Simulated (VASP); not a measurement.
VASP runs on Au2S (space group Pn-3m) share one base input (PBEsol GGA, plane waves, VASP's PBE PAW potentials (set 64)) and change the settings named in each case.

**INCAR**
```
! general
SYSTEM  = Au2S
PREC    = Accurate
ENCUT   = 300
LREAL   = .False.
LASPH   = .True.

! electronic loop
EDIFF   = 1E-6   ! SCF stop (eV)
NELM    = 100
ALGO    = Normal   ! blocked Davidson
LMAXMIX = 6   ! l cut-off of mixed one-centre charges

! smearing
ISMEAR  = 0
SIGMA   = 0.01   ! width (eV)

! functional
GGA     = PS   ! PBEsol

! ions
ISIF    = 2

! output
LWAVE   = .False.
LCHARG  = .False.
```

POSCAR:
```
Au2S
1.0
  5.3103700000   0.0000000000   0.0000000000
  0.0000000000   5.3103700000   0.0000000000
  0.0000000000   0.0000000000   5.3103700000
S Au
2 4
Cartesian
  0.0000000000   0.0000000000   0.0000000000
  2.6551850000   2.6551850000   2.6551850000
  1.3275925000   1.3275925000   3.9827775000
  1.3275925000   3.9827775000   1.3275925000
  3.9827775000   3.9827775000   3.9827775000
  3.9827775000   1.3275925000   1.3275925000
```

KPOINTS:
```
Automatic
0
G
3 3 3
```

POTCAR, in this order: S Au (PBE.64 set). Program: vasp_std.

```csv
change,E(σ→0) (eV/atom),pressure (GPa),gap on the mesh (eV)
base run,-4.0602,-3.51,1.97
"GGA removed, POTCAR S Au (LDA.64 set)",-4.4354,-5.62,1.93
"GGA_COMPAT = .FALSE., LNONCOLLINEAR = .TRUE., LSORBIT = .TRUE., MAGMOM = 0.0 0.0 0.0 0.0 0.0 0.0 0.0 0.0 0.0 0.0 0.0 0.0 0.0 0.0 0.0 0.0 0.0 0.0, program vasp_ncl",-4.2245,-3.91,1.67
KPOINTS 6×6×6 Γ-centred mesh,-4.0619,-3.59,1.97
```
 Energies of different potentials or functionals have different zeros. At this cut-off the stress carries a Pulay error, which pulls relaxed volumes low.

The structure comes from a computed database's Au2S entry (Pn-3m); how it stands against other phases isn't given here. The cell was not relaxed at this level, and it may have been scaled.
